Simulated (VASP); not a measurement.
CdSe (wurtzite), at 1.04 of the tabulated volume:

```yaml
crystal:
  lattice:
    - [2.17829, -3.77291, 0.00000]
    - [2.17829, 3.77291, 0.00000]
    - [0.00000, 0.00000, 7.10225]
  atoms:
    - { symbol: Cd, position: [0.66667, 0.33333, 0.50000] }
    - { symbol: Cd, position: [0.33333, 0.66667, 0.00000] }
    - { symbol: Se, position: [0.66667, 0.33333, 0.87600] }
    - { symbol: Se, position: [0.33333, 0.66667, 0.37600] }
```

The lowest empty band near Γ, direction in plane, from PBE with spin-orbit coupling in VASP (PAW); its two spin partners are averaged. The gap over the points computed is 0.47 eV, and the next band on that side lies 1.57 eV away at the edge.

Run with 400 eV cut-off, 7×7×4 Γ-centred mesh, Gaussian smearing of 0.050 eV, potentials Cd Se.

```csv
distance from the edge in k (1/Å),distance in energy (meV)
0.025,39.5
0.035,72.9
0.050,134.5
0.070,229.3
```

Problem. Fit E(1 + αE) = ħ²k²/2m* (ħ²/2m0 = 3.810 eV Å²) and predict the row at 0.095 1/Å.

Solution. Least squares on the energies gives the electron mass m* = 0.056 m0 and α = 1.99 per eV, and so 358.8 meV. The run gave 358.4 meV, -0.4 meV from the fit. So light an electron mass at Γ scales with the gap, and carries this level's error in it.

Left out are points nearer to the edge than 0.025 1/Å, where the levels' rounding to 0.1 meV weighs most.

The compound is CdSe in the wurtzite structure. The cell was not relaxed at this level.
